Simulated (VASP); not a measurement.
# LiGeN (Cm) in VASP: single point with PBE

Aim: the single point of LiGeN with PBE.

All numbers are computed with VASP 6.6.1; they aren't measurements. Logs are shortened: lines on timing, memory, paths and dates and some standing lists are left out, and cuts for length are marked.

### Step 1. The structure

The structure is monoclinic, space group Cm (No. 8). Conventional cell: a = 5.216 Å, b = 3.012 Å, c = 4.730 Å, α = 90.00°, β = 90.18°, γ = 90.00°. Li (site symmetry m) has 3 N at 2.15 Å as nearest neighbours. Ge (site symmetry m) has 3 N at 2.01 Å as nearest neighbours. Around N (site symmetry m) lie 3 Ge at 2.01 Å and 3 Li at 2.15 Å.

The cell was built by a generator and needn't be a form met in nature.

### Step 2. Single point, PBE

INCAR reads:

```
ALGO = Normal
EDIFF = 1E-6
ENCUT = 520
GGA = PE
ISIF = 2
ISMEAR = 0
KPAR = 8
LASPH = True
LCHARG = False
LREAL = False
LWAVE = False
NELM = 80
PREC = Accurate
SIGMA = 0.03
```

KPOINTS reads:

```
k-points
0
Gamma
  10 10 6
```

POSCAR reads:

```
LiGeN
1.0
    2.6080520000     -1.5060830000      0.0000000000
    2.6080520000      1.5060830000      0.0000000000
   -0.0145420000      0.0000000000      4.7298960000
Li Ge N
1 1 1
Direct
    0.8443320000      0.8443320000      0.0102980000
    0.1758900000      0.1758900000      0.5302760000
    0.5098030000      0.5098030000      0.7430170000
```

Potentials or basis: VASP PAW PBE potentials, release 64 (Li_sv, Ge_d, N).

The run is started by

```console
$ cat potpaw_PBE.64/Li_sv/POTCAR potpaw_PBE.64/Ge_d/POTCAR potpaw_PBE.64/N/POTCAR > POTCAR
$ mpirun -np 8 vasp_std > vasp.out
```

OUTCAR:

```text
EDIFF = 1E-6
   ENCUT = 520
   GGA = PE
   ISIF = 2
   ISMEAR = 0
   LASPH = True
   LREAL = False
   NELM = 80
   PREC = Accurate

 ion  position               nearest neighbor table
   1  0.844  0.844  0.010-   3 2.15   3 2.15   3 2.15
   2  0.176  0.176  0.530-   3 2.01   3 2.01   3 2.01
   3  0.510  0.510  0.743-   2 2.01   2 2.01   2 2.01   1 2.15   1 2.15   1 2.15

  LATTYP: Found a base centered monoclinic cell.
 ALAT       =     5.2161040000
 B/A-ratio  =     0.5774742988
 C/A-ratio  =     0.9067914203
 COS(beta)  =    -0.0030744717

  Lattice vectors:

 A1 = (   2.6080520000,  -1.5060830000,   0.0000000000)
 A2 = (   2.6080520000,   1.5060830000,   0.0000000000)
 A3 = (  -0.0145420000,   0.0000000000,   4.7298960000)

Analysis of symmetry for initial positions (statically):
=====================================================================
 Subroutine PRICEL returns:
 Original cell was already a primitive cell.

 Routine SETGRP: Setting up the symmetry group for a
 base centered monoclinic supercell.

 Subroutine GETGRP returns: Found  2 space group operations
 (whereof  2 operations were pure point group operations)
 out of a pool of  4 trial point group operations.

The static configuration has the point symmetry C_1h.

Analysis of symmetry for dynamics (positions and initial velocities):
=====================================================================
 Subroutine PRICEL returns:
 Original cell was already a primitive cell.

 Routine SETGRP: Setting up the symmetry group for a
 base centered monoclinic supercell.

 Subroutine GETGRP returns: Found  2 space group operations
 (whereof  2 operations were pure point group operations)
 out of a pool of  4 trial point group operations.

The dynamic configuration has the point symmetry C_1h.

 Subroutine INISYM returns: Found  2 space group operations
 (whereof  2 operations are pure point group operations),
 and found     1 'primitive' translations

----------------------------------------------------------------------------------------

                                     Primitive cell

  volume of cell :      37.1575

  direct lattice vectors                    reciprocal lattice vectors
     2.608052000 -1.506083000  0.000000000     0.191713969 -0.331987015  0.000589422
     2.608052000  1.506083000  0.000000000     0.191713969  0.331987015  0.000589422
    -0.014542000  0.000000000  4.729896000     0.000000000  0.000000000  0.211421139

  length of vectors
     3.011680799  3.011680799  4.729918355     0.383366628  0.383366628  0.211421139

  position of ions in fractional coordinates (direct lattice)
     0.844332000  0.844332000  0.010298000
     0.175890000  0.175890000  0.530276000
     0.509803000  0.509803000  0.743017000

  ion indices of the primitive-cell ions
   primitive index   ion index
                 1           1
                 2           2
                 3           3

----------------------------------------------------------------------------------------

 KPOINTS: k-points

Automatic generation of k-mesh.
 Grid dimensions read from file:
 generate k-points for:   10   10    6

 Generating k-lattice:

  Cartesian coordinates                     Fractional coordinates (reciprocal lattice)
     0.019171397 -0.033198702  0.000058942     0.100000000  0.000000000  0.000000000
     0.019171397  0.033198702  0.000058942     0.000000000  0.100000000  0.000000000
     0.000000000  0.000000000  0.035236857     0.000000000  0.000000000  0.166666667

  Length of vectors
     0.038336663  0.038336663  0.035236857

  Shift w.r.t. Gamma in fractional coordinates (k-lattice)
     0.000000000  0.000000000  0.000000000

 Subroutine IBZKPT returns following result:
 ===========================================

 Found    172 irreducible k-points:

 Following reciprocal coordinates:
            Coordinates               Weight
  0.000000  0.000000  0.000000      1.000000
  0.100000 -0.000000 -0.000000      4.000000
  0.200000 -0.000000 -0.000000      4.000000
  0.300000 -0.000000  0.000000      4.000000
  0.400000 -0.000000  0.000000      4.000000
  0.500000 -0.000000  0.000000      2.000000
[... 16 lines left out ...]
  0.300000  0.300000 -0.000000      2.000000
  0.400000  0.300000  0.000000      4.000000
 [... further k-points ...]
   k-points           NKPTS =    172   k-points in BZ     NKDIM =    172   number of bands    NBANDS=     15
   number of dos      NEDOS =    301   number of ions     NIONS =      3
   total plane-waves  NPLWV =  20736
   dimension x,y,z NGX =    24 NGY =   24 NGZ =   36
   dimension x,y,z NGXF=    48 NGYF=   48 NGZF=   72
   ions per type =               1   1   1
   NGX,Y,Z   is equivalent  to a cutoff of  13.25, 13.25, 12.65 a.u.
   NGXF,Y,Z  is equivalent  to a cutoff of  26.50, 26.50, 25.31 a.u.
 SYSTEM =  unknown system
   PREC   = accura    normal or accurate (medium, high low for compatibility)
   ISTART =      0    job   : 0-new  1-cont  2-samecut
   ICHARG =      2    charge: 1-file 2-atom 10-const
   ISPIN  =      1    spin polarized calculation?
   LNONCOLLINEAR =      F non collinear calculations
   LSORBIT =      F    spin-orbit coupling
   LASPH  =      T    aspherical Exc in radial PAW
   ENCUT  =  520.0 eV  38.22 Ry    6.18 a.u.   5.60  5.60  8.79*2*pi/ulx,y,z
   NELM   =     80;   NELMIN=  2; NELMDL= -5     # of ELM steps
   EDIFF  = 0.1E-05   stopping-criterion for ELM
   LREAL  =      F    real-space projection
   EDIFFG = 0.1E-04   stopping-criterion for IOM
   NSW    =      0    number of steps for IOM
   IBRION =     -1    ionic relax: 0-MD 1-quasi-New 2-CG
   NFREE  =      0    steps in history (QN), initial steepest desc. (CG)
   ISIF   =      2    stress and relaxation
   ISYM   =      2    0-nonsym 1-usesym 2-fastsym
   POTIM  = 0.5000    time-step for ionic-motion
   TEBEG  =    0.0;   TEEND  =   0.0 temperature during run
   PSTRESS=    0.0 pullay stress
   NELECT =      22.0000    total number of electrons
   NUPDOWN=      -1.0000    fix difference up-down
   EMIN   =  10.00;   EMAX   =-10.00  energy-range for DOS
   EFERMI =   0.00;   METHOD = LEGACY
   ISMEAR =     0;   SIGMA  =   0.03  broadening in eV -4-tet -1-fermi 0-gaus
   EFERMI_NEDOS =   21; number of points for ismear=-14 and -15
   IALGO  =     38    algorithm
   IMIX   =      4    mixing-type and parameters
     AMIX     =   0.40;   BMIX     =  1.00
     AMIX_MAG =   1.60;   BMIX_MAG =  1.00
  volume/ion in A,a.u.               =      12.39        83.58
  Fermi-wavevector in a.u.,A,eV,Ry     =   1.374675  2.597760 25.711369  1.889732
  Thomas-Fermi vector in A             =   2.500080
   LORBIT       =      0    0 simple, 1 ext, 2 COOP (PROOUT), +10 PAW based schemes
   GGA     = PE    functional components
   LHFCALC =     F    Hartree Fock is set to
   AEXX    =    0.0000 exact exchange contribution
   IVDW    =     0    specifies the selected vdW correction
   LEPSILON=     F    determine dielectric tensor
   LRPA    =     F    only Hartree local field effects (RPA)
 non-spin polarized calculation
 Gauss-broadening in eV      SIGMA  =   0.03
  energy-cutoff  :      520.00
  volume of cell :       37.16
 maximum number of plane-waves:      1025
 NGX is ok and might be reduce to    24
   NGX = 11   NGY = 11   NGZ = 17

 number of electron      22.0000001 magnetization

 Free energy of the ion-electron system (eV)
  ---------------------------------------------------
  ext. energy  EPLUGINS =         0.00000000
  ---------------------------------------------------
  free energy    TOTEN  =       -15.68869035 eV

  energy without entropy =      -15.68869035  energy(sigma->0) =      -15.68869035

 E-fermi :   4.7152     XC(G=0): -10.3757

 val. band max:        4.4896174081   @ k =   0.3000   0.2000   0.5000
 cond. band min:       5.7610887149   @ k =   0.5000  -0.0000   0.0000
 fundamental gap:      1.2714713068
 Fermi energy:         4.7152356259

 k-point     1 :       0.0000    0.0000    0.0000
  band No.  band energies     occupation
      1     -40.5639      2.00000
      2     -19.4385      2.00000
      3     -19.4384      2.00000
      4     -19.3268      2.00000
      5     -19.2934      2.00000
      6     -19.2933      2.00000
      7     -11.8733      2.00000
      8      -2.4069      2.00000
      9       2.1863      2.00000
     10       3.4740      2.00000
     11       3.4765      2.00000
     12       8.1351      0.00000
     13      12.0897      0.00000
     14      12.7485      0.00000
     15      12.7522      0.00000

 k-point     2 :       0.1000   -0.0000   -0.0000
  band No.  band energies     occupation
      1     -40.5624      2.00000
      2     -19.4436      2.00000
      3     -19.4294      2.00000
      4     -19.3210      2.00000
      5     -19.2993      2.00000
      6     -19.2947      2.00000
      7     -11.7122      2.00000
      8      -2.2855      2.00000
      9       2.2363      2.00000
     10       2.7192      2.00000
     11       3.2906      2.00000
     12       8.7501      0.00000
     13      11.7077      0.00000
     14      12.2139      0.00000
     15      12.8751      0.00000
[... 365 lines left out ...]
      3     -19.3772      2.00000
      4     -19.3405      2.00000
      5     -19.3018      2.00000
      6     -19.2765      2.00000
      7     -10.5380      2.00000
      8      -2.3179      2.00000
      9       0.3025      2.00000
     10       2.3636      2.00000
     11       3.0714      2.00000
     12       7.9339      0.00000
     13       9.8204      0.00000
     14      12.5912      0.00000
     15      12.9961      0.00000

 k-point    24 :       0.4000    0.3000    0.0000
  band No.  band energies     occupation
      1     -40.5504      2.00000
      2     -19.4819      2.00000
      3     -19.3707      2.00000
      4     -19.3467      2.00000
      5     -19.3063      2.00000
      6     -19.2646      2.00000
      7     -10.0519      2.00000
      8      -2.8074      2.00000
      9       0.4923      2.00000
     10       1.6122      2.00000
     11       3.3898      2.00000
     12       7.4457      0.00000
     13       9.8328      0.00000
     14      11.8789      0.00000
     15      12.1924      0.00000

 [... further k-points ...]

------------------------ aborting loop because EDIFF is reached ----------------------------------------

  FORCE on cell =-STRESS in cart. coord.  units (eV):
  Direction    XX          YY          ZZ          XY          YZ          ZX
  --------------------------------------------------------------------------------------
  -------------------------------------------------------------------------------------
  Total        0.0008171      0.0007176     -0.0089380      0.0000000      0.0000000      0.0044373
  in kB        0.0352310      0.0309431     -0.3853931      0.0000000      0.0000000      0.1913315
  external PRESSURE =      -0.1064063 kB  Pullay stress =       0.0000000 kB

 VOLUME and BASIS-vectors are now :
 -----------------------------------------------------------------------------
  energy-cutoff  :      520.00
  volume of cell :       37.16
      direct lattice vectors                 reciprocal lattice vectors
     2.608052000 -1.506083000  0.000000000     0.191713969 -0.331987015  0.000589422
     2.608052000  1.506083000  0.000000000     0.191713969  0.331987015  0.000589422
    -0.014542000  0.000000000  4.729896000     0.000000000  0.000000000  0.211421139

 POSITION                                       TOTAL-FORCE (eV/Angst)
 -----------------------------------------------------------------------------------
      4.40397      0.00000      0.04871        -0.003155      0.000000     -0.001008
      0.90975      0.00000      2.50815         0.001815      0.000000     -0.000850
      2.64838      0.00000      3.51439         0.001340      0.000000      0.001858
 -----------------------------------------------------------------------------------
    total drift:                                0.000186      0.000000     -0.001112

  FREE ENERGIE OF THE ION-ELECTRON SYSTEM (eV)
  ---------------------------------------------------
  free  energy   TOTEN  =       -15.6886903490 eV

  energy  without entropy=      -15.6886903490  energy(sigma->0) =      -15.68869035
```

Run time: 24 s. Hardware: 8 MPI ranks of Intel Xeon Platinum 8375C at 2.90GHz (Ice Lake), shared host; peak memory 0.23 GiB.

What came out:

| Item | Value |
| --- | --- |
| Free energy | -15.6887 eV |
| Largest force | 0.003 eV/Å |
| Band gap on the k mesh | 1.27 eV, indirect (least direct gap 2.11 eV) |

Forces on the atoms (eV/Å):
```
Li  -0.003  0.000 -0.001
Ge   0.002  0.000 -0.001
N    0.001  0.000  0.002
```

Caveat: the cutoff is under 1.25 times the usual one of these potentials, so pressure, stress and relaxed cells hold a basis-set (Pulay) error. A k mesh can miss the band edges.
